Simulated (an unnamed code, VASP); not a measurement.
# Cross-check of Cu4F (F/Cu(100)) between VASP and the unnamed code

Wanted: the spread between two codes on one cell, functional and k mesh. The structure shown is the start of the unnamed-code relaxation below; VASP solves that cell, so the two are compared at the walk's first step.

Method: plane waves, with VASP 6.6.1 beside it; PBE, in the unnamed code.

## Step 1: Set-up

The cell holds 5 atoms: 4 Cu and 1 F. Cell: a = 2.553 Å, b = 2.553 Å, c = 24.147 Å, α = 90.0°, β = 90.0°, γ = 90.0°. Vacuum lies along c.

## Step 2: unnamed code: relaxation, PBE

The unnamed code runs on its default PAW (the set named soft_2) files.

The two programs are compared at the cell with which this relaxation starts, whose forces are those of its first step.

File input.yaml:

```yaml
crystal:
  lattice:
    - [2.5526554801, 0.0, 0.0]
    - [0.0, 2.5526554801, 0.0]
    - [0.0, 0.0, 24.1470894331]
  atoms:
    - { symbol: Cu, position: [0.5, 0.5, 0.3727157273] }
    - { symbol: Cu, position: [0.0, 0.0, 0.4474659371] }
    - { symbol: Cu, position: [0.5, 0.5, 0.5235136092] }
    - { symbol: Cu, position: [0.0, 0.0, 0.5970893317] }
    - { symbol: F, position: [0.5, 0.5, 0.6272842727] }
kpoints:
  mp_grid: { grid: [12, 12, 1] }
hamiltonian:
  xc: pbe
scf:
  occupations: { method: fermi_dirac, width: 0.1 }
  convergence: { dr2_threshold: 1.0e-08 }
efield:
  axis: 3
  dipole_correction: true
  ramp_position: 0.97
  ramp_width: 0.06
relax:
  f_tol: 0.02
  max_steps: 60
  constraints: [{ sites: [0, 1] }]
output:
  write_potential: true
  write_density: true
  volumetric_format: npy
```

The run is started by

```
> dft run input.yaml --threads 4 --pin off --max-ram 16384MiB --backend cpu --events-out ev --progress --plain --runs-dir out
```

Numbers of over 12 decimals in the logs are rounded to 6 here.

The log of the run:

```text
Engine: dft, aarch64-unknown-linux-gnu
Pseudopotentials: kind: paw
Pseudopotential: Cu, paw, valence charge 19, recommended cutoff 420 eV (normal), Cu.paw
Pseudopotential: F, paw, valence charge 7, recommended cutoff 420 eV (normal), F.paw
Functional definition: PBE
  parameter kappa = 0.804
  parameter beta = 0.066725
  exchange = pbe_x(kappa = kappa, mu = beta*pi^2/3)
  correlation = pbe_c(beta = beta)
Crystal: 5 atoms, lattice volume = 157.344 Å³
Basis set: ecut = 420 eV, 3117 PW (Γ), exchange–correlation on 36×36×324 points (8 copies of the dense FFT grid, shifted against one another)
Bands: 50, of which v1, the nominal top of the filled ones, is band 42 counted from 1 (41 counted from 0)
Symmetry: 8 space group operations
Space group: P4mm (ITA 99), of the structure as read, at distance tolerance 5.4e-5 Å
k-points: 28 of 144
Non-local potential: Cu, projectors of the file, l = 0: 3, l = 1: 2, l = 2: 3, l = 3: 1
Non-local potential: F, projectors of the file, l = 0: 2, l = 1: 2, l = 2: 1
PAW form: soft (Blöchl's): semilocal exchange-correlation on the pseudo side does not see the compensation charge
PAW one-centre angular grid: Cu, 590 points (default); XC on 64 Gauss nodes
PAW one-centre angular grid: F, 110 points (default); XC on 64 Gauss nodes
Initial density: superposition of atomic densities (neutral atoms: chi_scale 0, normalization atom), corrected by the library's trained network
Initial wavefunctions: pseudopotential atomic-orbital guess
Functional: x = pbe(κ = 0.804, μ = 0.219515), c = pbe(β = 0.066725)
SCF iter   1: F=—  HF=-27306.659746 eV  |F-HF|=—  |Δ(HF+E_count)|=         —  Δρ=1.41e-2  dr2=1.15e0  ethr=1.77e-3  p=0.003 e·Å  D=3.92e-3 V/Å  ΔV_dip=-0.09 eV  dr2_dipole=2.67e-1  V_vac-E_F(+/−)=4.46/4.55 eV  ⟨swp⟩=8.9  Hψ=6479  notcnv=0  defer=9
efield: sawtooth ramp at fractional position 0.9700 (set: `efield.ramp_position`, or a place that a band, a saddle search or an elastic batch's reference lends), width 0.0600; the density the first Hamiltonian is built on has a dipole p = 0.003 e·Å; the dipole correction subtracts the counter field D = 3.92e-3 V/Å, which shifts the + side's vacuum level by -0.09 eV against the − side's; the planar-averaged density in the ramp window peaks in size at 2.5e-5 e/Å³
preconditioner: auto → LDOS  [metal: Δε(μ)=0.083 eV  Ē_g=9.839 eV  σ=0.100 eV  W_gap=0.20  n_scr=18 (ndim 8)  ℏωp=21.1 eV  f_vac=0.638  D(μ)=0.80/eV (n_scr^D=6)  β→1.0]
SCF iter   2: F=—  HF=-27306.953970 eV  |F-HF|=—  |Δ(HF+E_count)|=   2.94e-1  Δρ=5.82e-2  dr2=1.48e1  ethr=1.39e-3  p=-0.059 e·Å  D=-6.79e-2 V/Å  ΔV_dip=1.64 eV  dr2_dipole=3.79e0  V_vac-E_F(+/−)=5.65/4.01 eV  ⟨swp⟩=3.3  Hψ=2350  notcnv=0  defer=62  recentre
SCF iter   3: F=—  HF=-27306.613966 eV  |F-HF|=—  |Δ(HF+E_count)|=   3.40e-1  Δρ=8.89e-3  dr2=4.50e-1  ethr=1.39e-3  p=-0.011 e·Å  D=-1.30e-2 V/Å  ΔV_dip=0.31 eV  dr2_dipole=1.18e-1  V_vac-E_F(+/−)=4.92/4.60 eV  ⟨swp⟩=3.1  Hψ=2249  notcnv=0  defer=41
SCF iter   4: F=—  HF=-27306.597318 eV  |F-HF|=—  |Δ(HF+E_count)|=   1.66e-2  Δρ=4.43e-3  dr2=6.24e-2  ethr=5.42e-4  p=-0.022 e·Å  D=-2.57e-2 V/Å  ΔV_dip=0.62 eV  dr2_dipole=1.56e-2  V_vac-E_F(+/−)=5.21/4.59 eV  ⟨swp⟩=1.9  Hψ=1707  notcnv=0  defer=52
SCF iter   5: F=—  HF=-27306.593577 eV  |F-HF|=—  |Δ(HF+E_count)|=   3.74e-3  Δρ=1.58e-3  dr2=1.19e-2  ethr=7.51e-5  p=-0.024 e·Å  D=-2.75e-2 V/Å  ΔV_dip=0.66 eV  dr2_dipole=3.40e-3  V_vac-E_F(+/−)=5.23/4.56 eV  ⟨swp⟩=1.8  Hψ=1561  notcnv=0  defer=52
SCF iter   6: F=—  HF=-27306.593955 eV  |F-HF|=—  |Δ(HF+E_count)|=   3.78e-4  Δρ=1.96e-3  dr2=1.34e-2  ethr=1.43e-5  p=-0.027 e·Å  D=-3.12e-2 V/Å  ΔV_dip=0.75 eV  dr2_dipole=3.37e-3  V_vac-E_F(+/−)=5.28/4.53 eV  ⟨swp⟩=2.0  Hψ=1861  notcnv=0  defer=52
SCF iter   7: F=—  HF=-27306.593623 eV  |F-HF|=—  |Δ(HF+E_count)|=   3.31e-4  Δρ=1.24e-3  dr2=5.62e-3  ethr=1.43e-5  p=-0.027 e·Å  D=-3.08e-2 V/Å  ΔV_dip=0.74 eV  dr2_dipole=1.45e-3  V_vac-E_F(+/−)=5.28/4.54 eV  ⟨swp⟩=1.0  Hψ=1343  notcnv=0  defer=52
SCF iter   8: F=—  HF=-27306.593413 eV  |F-HF|=—  |Δ(HF+E_count)|=   2.10e-4  Δρ=4.64e-4  dr2=1.00e-3  ethr=6.78e-6  p=-0.026 e·Å  D=-3.03e-2 V/Å  ΔV_dip=0.73 eV  dr2_dipole=2.77e-4  V_vac-E_F(+/−)=5.28/4.54 eV  ⟨swp⟩=1.0  Hψ=1345  notcnv=0  defer=52
SCF iter   9: F=—  HF=-27306.593396 eV  |F-HF|=—  |Δ(HF+E_count)|=   1.69e-5  Δρ=1.30e-4  dr2=7.61e-5  ethr=1.21e-6  p=-0.026 e·Å  D=-2.99e-2 V/Å  ΔV_dip=0.72 eV  dr2_dipole=1.91e-5  V_vac-E_F(+/−)=5.27/4.55 eV  ⟨swp⟩=1.2  Hψ=1377  notcnv=0  defer=52
SCF iter  10: F=—  HF=-27306.593308 eV  |F-HF|=—  |Δ(HF+E_count)|=   8.84e-5  Δρ=3.76e-5  dr2=1.49e-6  ethr=9.16e-8  p=-0.026 e·Å  D=-2.97e-2 V/Å  ΔV_dip=0.72 eV  dr2_dipole=3.82e-8  V_vac-E_F(+/−)=5.27/4.55 eV  ⟨swp⟩=1.9  Hψ=1705  notcnv=0  defer=52
[...]
efield: sawtooth ramp at fractional position 0.9700 (set: `efield.ramp_position`, or a place that a band, a saddle search or an elastic batch's reference lends), width 0.0600; the density the first Hamiltonian is built on has a dipole p = -0.134 e·Å; the dipole correction subtracts the counter field D = -1.54e-1 V/Å, which shifts the + side's vacuum level by +3.72 eV against the − side's; the planar-averaged density in the ramp window peaks in size at 1.6e-5 e/Å³
preconditioner: auto → LDOS  [metal: Δε(μ)=0.054 eV  Ē_g=9.690 eV  σ=0.100 eV  W_gap=0.13  n_scr=18 (ndim 8)  ℏωp=21.1 eV  f_vac=0.624  D(μ)=1.35/eV (n_scr^D=8)  β→1.0]
SCF iter   2: F=—  HF=-27307.362503 eV  |F-HF|=—  |Δ(HF+E_count)|=   6.29e-5  Δρ=3.03e-4  dr2=1.06e-4  ethr=3.79e-7  p=-0.131 e·Å  D=-1.51e-1 V/Å  ΔV_dip=3.64 eV  dr2_dipole=5.83e-6  V_vac-E_F(+/−)=8.17/4.53 eV  ⟨swp⟩=3.0  Hψ=2926  notcnv=0  defer=73
SCF iter   3: F=—  HF=-27307.362476 eV  |F-HF|=—  |Δ(HF+E_count)|=   2.68e-5  Δρ=1.75e-4  dr2=3.98e-5  ethr=1.28e-7  p=-0.132 e·Å  D=-1.52e-1 V/Å  ΔV_dip=3.68 eV  dr2_dipole=3.97e-6  V_vac-E_F(+/−)=8.21/4.53 eV  ⟨swp⟩=3.0  Hψ=2487  notcnv=0  defer=73
SCF iter   4: F=—  HF=-27307.362329 eV  |F-HF|=—  |Δ(HF+E_count)|=   1.48e-4  Δρ=5.05e-5  dr2=4.27e-6  ethr=4.80e-8  p=-0.132 e·Å  D=-1.52e-1 V/Å  ΔV_dip=3.67 eV  dr2_dipole=2.37e-7  V_vac-E_F(+/−)=8.20/4.53 eV  ⟨swp⟩=2.0  Hψ=1990  notcnv=0  defer=73
SCF iter   5: F=—  HF=-27307.362312 eV  |F-HF|=—  |Δ(HF+E_count)|=   1.65e-5  Δρ=6.11e-5  dr2=4.46e-6  ethr=5.15e-9  p=-0.132 e·Å  D=-1.52e-1 V/Å  ΔV_dip=3.67 eV  dr2_dipole=3.16e-7  V_vac-E_F(+/−)=8.20/4.53 eV  ⟨swp⟩=2.7  Hψ=2559  notcnv=0  defer=73
SCF iter   6: F=—  HF=-27307.362312 eV  |F-HF|=—  |Δ(HF+E_count)|=   1.99e-7  Δρ=2.22e-5  dr2=9.68e-7  ethr=5.15e-9  p=-0.132 e·Å  D=-1.52e-1 V/Å  ΔV_dip=3.67 eV  dr2_dipole=1.38e-7  V_vac-E_F(+/−)=8.20/4.53 eV  ⟨swp⟩=2.1  Hψ=1936  notcnv=0  defer=73
SCF iter   7: F=—  HF=-27307.362312 eV  |F-HF|=—  |Δ(HF+E_count)|=   1.37e-7  Δρ=4.29e-6  dr2=2.69e-8  ethr=1.17e-9  p=-0.132 e·Å  D=-1.52e-1 V/Å  ΔV_dip=3.67 eV  dr2_dipole=2.55e-9  V_vac-E_F(+/−)=8.20/4.53 eV  ⟨swp⟩=2.0  Hψ=1777  notcnv=0  defer=73
SCF iter   8: F=-27307.362313 eV  HF=-27307.362312 eV  |F-HF|=1.70e-7  |Δ(HF+E_count)|=   3.33e-7  Δρ=2.54e-6  dr2=6.35e-9  ethr=1.20e-11  p=-0.132 e·Å  D=-1.52e-1 V/Å  ΔV_dip=3.67 eV  dr2_dipole=1.78e-10  V_vac-E_F(+/−)=8.20/4.53 eV  ⟨swp⟩=10.1  Hψ=10042  notcnv=0
SCF 5 converged in 8 iterations: F = -27307.362313 eV  dr2 = 6.35e-9
relax step   5: F+E_penalty+E_count = -27307.36231266 eV  Δ(F+E_penalty+E_count) = -1.370e-4 eV  max|allowed force component| = 1.781e-2 eV/Å  Δτ_max = 0.0093 Å  (8 SCF iters, accepted)
NSCF: frozen V_eff on 28 k-points
the band table was solved once a step of the walk had ended and its energy, with any forces and stress, was formed, with the checks that follow a solve (7750 applications of the Hamiltonian). They found nothing against the state; the energy, forces and stress were not computed again (output.eigenvalues in the input reference)
WARN: The output density's exchange-correlation potential varies sharply where the density is thin. Do not read a vacuum level from v_tot or v_xc, or from such a field of the output density. On a cell that repeats whose density bears no net charge and no dipole along the vacuum's axis use v_es (v_loc + v_h of the components); under efield.dipole_correction with no amplitude use v_es + v_field, which holds any externa [...]
SCF converged after 8 iterations
Free energy (F): -27307.362313 eV
Harris-Foulkes:  -27307.362312 eV  (|F-HF|=1.70e-7)
Internal energy: -27307.309594 eV  (E = F + TS)
E sigma→0 (E₀):  -27307.335953 eV
Entropy (-TS):   -0.052719 eV (-10.544 meV/atom)
Fermi energy:    1.069682 eV
Dipole field:    D = -0.152090 V/Å  (p = -0.132247 e·Å, saw-weighted, corrected)
Work function:   Φ+ = 8.2031 eV   Φ− = 4.5305 eV
Levels:          The Fermi level and band energies are counted from a zero that moves with the ramp; work functions are not
--- Per-component energies (eV) ---
  E_band       = -2654.819186
  E_kinetic    = 1404.106038
  E_local      = -193803.600004  (includes V_loc(G=0)·N_el)
  E_nonlocal   = 1643.861125
  E_hartree    = 95275.151378
  E_xc         = -434.912949
  E_vxc        = -560.369600  (∫ρ·V_xc dr)
  E_paw        = -6860.423563  (= ΣΔE_a)
  E_vpaw       = -1888.849534  (= ΣTr[D̂ρ^β])
  E_aug_tail   = 0.002910  (compensation charges beyond the density's cutoff)
  E_efield     = 0.010057  (sawtooth field / dipole correction)
  E_vefield    = -0.279331  (∫n·V_field dr)
  E_ewald      = 75468.495414
  E_smearing   = -0.052719  (= −TS)
  E_closure    = 0.000000  (closes the sum)
  Σ components = -27307.362313   (vs F -27307.362313, Δ=0.00e0)
--- Forces (eV/Å), atoms counted from 1 ---
  atom   1  Cu    -0.00000000     0.00000000     0.11689977
  atom   2  Cu    -0.00000000     0.00000000    -0.11337396
  atom   3  Cu     0.00000000     0.00000000    -0.01045399
  atom   4  Cu     0.00000000     0.00000000    -0.01086575
  atom   5  F      0.00000000     0.00000000     0.01781423
  max |Σ_I F_I| component: 2.03e-5 eV/Å
--- Band table (eV; the first three rows and the last of 28) ---
  k-point 0: bands = [... 38 lower, -0.3708, -0.1626, 0.1630, 0.5438, 0.5438, 1.6028, 5.4441, 6.5934, ... 4 higher]
  k-point 1: bands = [... 38 lower, -0.3701, -0.1986, 0.1122, 0.5006, 0.5944, 1.9459, 5.6039, 6.7833, ... 4 higher]
  k-point 2: bands = [... 38 lower, -0.3698, -0.0670, 0.0326, 0.6740, 0.7092, 2.7463, 6.0783, 7.2839, ... 4 higher]
  k-point 27: bands = [... 38 lower, 0.5850, 0.5933, 3.9374, 3.9374, 6.5404, 6.5404, 8.5901, 8.6045, ... 4 higher]
--- Relaxed structure (5 steps of the walk, 5 accepted, 0 SCFs on fresh bases) ---
  F+E_penalty+E_count = -27307.36231266 eV   max|allowed force component| = 1.781e-2 eV/Å
  atoms:
    - { symbol: Cu, position: [0.5, 0.5, 0.3727157273] }
    - { symbol: Cu, position: [0.0, 0.0, 0.4474659371] }
    - { symbol: Cu, position: [0.5, 0.5, 0.523110] }
    - { symbol: Cu, position: [0, 0.0, 0.598754] }
    - { symbol: F, position: [0.5, 0.5, 0.645657] }
```

It took 33 s on 4 threads of Arm Neoverse V2, shared host; peak memory 0.54 GiB.

## Step 3: VASP: single point, PBE, start cell, pair 1

The same cell, functional, mesh and smearing now go to VASP, with its own data sets.

Lines of VASP's logs that name or quote its potential files are left out.

File INCAR:

```
SYSTEM = Cu4F
PREC = Accurate
ENCUT = 520
EDIFF = 1E-06
NELM = 120
ISMEAR = -1
SIGMA = 0.1
LREAL = .FALSE.
ALGO = Normal
GGA = PE
NBANDS = 31
LASPH = .TRUE.
LORBIT = 11
LWAVE = .FALSE.
LCHARG = .FALSE.
ISIF = 2
LDIPOL = .TRUE.
IDIPOL = 3
DIPOL = 0.5 0.5 0.515
LVHAR = .TRUE.
GGA_COMPAT = .FALSE.
NELMDL = -8
KPAR = 4
```

File POSCAR:

```
Cu4F
1.0
    2.5526554801      0.0000000000      0.0000000000
    0.0000000000      2.5526554801      0.0000000000
    0.0000000000      0.0000000000     24.1470894331
Cu F
4 1
Direct
    0.5000001018      0.5000001018      0.3727157273
    0.0000001018      0.0000001018      0.4474659370
    0.5000001018      0.5000001018      0.5235136117
    0.0000001018      0.0000001018      0.5970893113
    0.5000001018      0.5000001018      0.6272842548
```

File KPOINTS:

```
Automatic mesh
0
Gamma
12 12 1
0 0 0
```

Potentials, in the order of the species: Cu and F (PBE family, release 64).

The run is started by

```
> mpirun -np 4 vasp_std
```

The log of the run:

```text
[banner, memory and clock lines left out]
running    4 mpi-ranks, on    1 nodes
 distrk:  each k-point on    1 cores,    4 groups
 distr:  one band on    1 cores,    1 groups

 POSCAR found type information on POSCAR CuF
 POSCAR found :  2 types and       5 ions
 LDA part: xc-table for (Slater+PW92), standard interpolation
 POSCAR, INCAR and KPOINTS ok, starting setup
 FFT: planning ... GRIDC
 FFT: planning ... GRID_SOFT
 FFT: planning ... GRID
 WAVECAR not read
 entering main loop
       N       E                     dE             d eps       ncg     rms          rms(c)
DAV:   1     0.502713719973E+03    0.50271E+03   -0.22480E+04  1736   0.196E+03
DAV:   2     0.602868668543E+02   -0.44243E+03   -0.42566E+03  1836   0.417E+02
DAV:   3    -0.148836163613E+02   -0.75170E+02   -0.71377E+02  2601   0.203E+02
DAV:   4    -0.206195065631E+02   -0.57359E+01   -0.56312E+01  2263   0.644E+01
DAV:   5    -0.207389489381E+02   -0.11944E+00   -0.11936E+00  2270   0.971E+00
DAV:   6    -0.207434464875E+02   -0.44975E-02   -0.44973E-02  2491   0.139E+00
DAV:   7    -0.207435825013E+02   -0.13601E-03   -0.13600E-03  2395   0.229E-01
DAV:   8    -0.207435878111E+02   -0.53099E-05   -0.53096E-05  2439   0.367E-02    0.147E+01
DAV:   9    -0.186406769963E+02    0.21029E+01   -0.35005E+01  2342   0.152E+02    0.100E+01
DAV:  10    -0.199907392532E+02   -0.13501E+01   -0.32912E+01  2228   0.179E+02    0.842E+00
DAV:  11    -0.175380319405E+02    0.24527E+01   -0.76339E+00  2674   0.886E+01    0.506E+00
DAV:  12    -0.172182609197E+02    0.31977E+00   -0.13383E+00  3078   0.433E+01    0.264E+00
DAV:  13    -0.171679542875E+02    0.50307E-01   -0.12096E+00  2814   0.533E+01    0.320E+00
DAV:  14    -0.170877986825E+02    0.80156E-01   -0.48934E-01  2823   0.154E+01    0.101E+00
[...]
DAV:  21    -0.170699786809E+02   -0.48417E-04   -0.76173E-05  2724   0.186E-01    0.107E-02
DAV:  22    -0.170700727185E+02   -0.94038E-04   -0.49527E-05  2830   0.264E-01    0.216E-02
DAV:  23    -0.170701144188E+02   -0.41700E-04   -0.21023E-05  2726   0.164E-01    0.639E-03
DAV:  24    -0.170701465008E+02   -0.32082E-04   -0.60916E-06  2170   0.814E-02    0.515E-03
DAV:  25    -0.170701685445E+02   -0.22044E-04   -0.21462E-06  1405   0.383E-02    0.192E-03
DAV:  26    -0.170701762443E+02   -0.76998E-05   -0.11113E-06  1308   0.203E-02    0.114E-03
DAV:  27    -0.170701779058E+02   -0.16615E-05   -0.62752E-07  1281   0.113E-02    0.796E-04
DAV:  28    -0.170701785062E+02   -0.60035E-06   -0.22103E-07  1260   0.693E-03
   1 F= -.17070179E+02 E0= -.17043193E+02  d E =-.539716E-01
```

From OUTCAR (step 3):

```text
ion  position               nearest neighbor table
   1  0.500  0.500  0.373-   2 2.55   2 2.55   2 2.55   2 2.55
   2  0.000  0.000  0.447-   1 2.55   1 2.55   1 2.55   1 2.55   3 2.57   3 2.57   3 2.57   3 2.57

  LATTYP: Found a simple tetragonal cell.
 ALAT       =     2.5526554801
 C/A-ratio  =     9.4595959468

 Subroutine GETGRP returns: Found  8 space group operations
 (whereof  8 operations were pure point group operations)

The static configuration has the point symmetry C_4v.

 Found     28 irreducible k-points:

   k-points           NKPTS =     28   k-points in BZ     NKDIM =     28   number of bands    NBANDS=     31

   dimension x,y,z NGX =    20 NGY =   20 NGZ =  180
   dimension x,y,z NGXF=    40 NGYF=   40 NGZF=  360

   ENCUT  =  520.0 eV  38.22 Ry    6.18 a.u.   4.75  4.75 44.90*2*pi/ulx,y,z

   NELECT =      51.0000    total number of electrons

 k-points in reciprocal lattice and weights: Automatic mesh
   0.00000000  0.00000000  0.00000000       0.007
   0.08333333  0.00000000  0.00000000       0.028
   0.16666667  0.00000000  0.00000000       0.028
   0.25000000  0.00000000  0.00000000       0.028
   0.33333333  0.00000000  0.00000000       0.028
   0.41666667  0.00000000  0.00000000       0.028
   0.50000000  0.00000000  0.00000000       0.014
   0.08333333  0.08333333  0.00000000       0.028
   0.16666667  0.08333333  0.00000000       0.056
[...]
0.50000000  0.41666667  0.00000000       0.028
   0.50000000  0.50000000  0.00000000       0.007

 dipolmoment           0.000000      0.000000      0.028379 electrons x Angstroem

 average (electrostatic) potential at core
       1 -71.6622       2 -72.0583       3 -71.9475       4 -71.3574       5 -81.6232

 E-fermi :  -0.7765

 k-point     1 :       0.0000    0.0000    0.0000
  band No.  band energies     occupation
    ...
     23      -2.2586      2.00000
     24      -2.0525      1.99999
     25      -1.6928      1.99979
     26      -1.6928      1.99979
     27      -1.6603      1.99971
     28      -0.1474      0.00370
     29       3.3767      0.00000
     30       3.7089      0.00000
     31       4.4064      0.00000

 k-point     2 :       0.0833    0.0000    0.0000
  band No.  band energies     occupation
    ...
     23      -2.2923      2.00000
     24      -2.0758      2.00000
     25      -1.8068      1.99993
     26      -1.5862      1.99939
     27      -1.5372      1.99901
     28       0.1937      0.00012
     29       3.5676      0.00000
     30       3.8858      0.00000
     31       4.5671      0.00000

 k-point     3 :       0.1667    0.0000    0.0000
  band No.  band energies     occupation
    ...
     23      -2.3054      2.00000
     24      -2.1036      2.00000
     25      -1.9894      1.99999
     26      -1.3751      1.99499
     27      -1.1334      1.94519
     28       1.0140      0.00000
     29       4.0875      0.00000
     30       4.4021      0.00000
     31       5.0461      0.00000

  Total        7.4815965      7.4815965      3.9637463      0.0000000      0.0000000      0.0000000
  in kB       76.1825785     76.1825785     40.3614937      0.0000000      0.0000000      0.0000000
  external PRESSURE =      64.2422169 kB  Pullay stress =       0.0000000 kB

  energy-cutoff  :      520.00
  volume of cell :      157.34
      direct lattice vectors                 reciprocal lattice vectors
     2.552655480  0.000000000  0.000000000     0.391748909  0.000000000  0.000000000
     0.000000000  2.552655480  0.000000000     0.000000000  0.391748909  0.000000000
     0.000000000  0.000000000 24.147089433     0.000000000  0.000000000  0.041412859

 POSITION                                       TOTAL-FORCE (eV/Angst)
 -----------------------------------------------------------------------------------
      1.27633      1.27633      9.00000         0.000000      0.000000      0.091333
      0.00000      0.00000     10.80500         0.000000      0.000000     -0.070850
      1.27633      1.27633     12.64133         0.000000      0.000000     -0.895305
      0.00000      0.00000     14.41797         0.000000      0.000000     -2.820118
      1.27633      1.27633     15.14709         0.000000     -0.000000      3.694940
 -----------------------------------------------------------------------------------
    total drift:                               -0.000530     -0.000530     -0.002378

  FREE ENERGIE OF THE ION-ELECTRON SYSTEM (eV)
  ---------------------------------------------------
  free  energy   TOTEN  =       -17.0701785062 eV

  energy  without entropy=      -17.0162068813  energy(sigma->0) =      -17.04319269

 vacuum level on the upper side and lower side of the slab         4.542         3.754

 total charge
# of ion       s       p       d       tot
------------------------------------------
    1        0.440   0.260   9.208   9.908
    2        0.441   0.371   9.177   9.988
    3        0.445   0.378   9.189  10.012
    4        0.359   0.411   9.324  10.093
    5        1.751   4.390   0.000   6.142
--------------------------------------------------
tot          3.436   5.810  36.897  46.143

[... 3 further parts left out ...]
```

This run has no spin polarisation, so a moment on Cu, if there is one, isn't seen. Its electron count is odd, so without a moment it is a metal by construction.

[end of part 1 of 2]

[Lines on the potential files, build, host, timing and source positions are cut from VASP's logs without a mark.]

[Logs are printed without paths, hosts, clocks, repeated set-up lines and the standing remarks that a program may print on its own settings, such as how far it seeks lower states.]

[Hosts, paths, dates, database ids (printed as entryN), source tags and the programs' standing remarks are cut or masked in the printed files.]

[VASP runs that did not converge can be left out without a line of their own.]
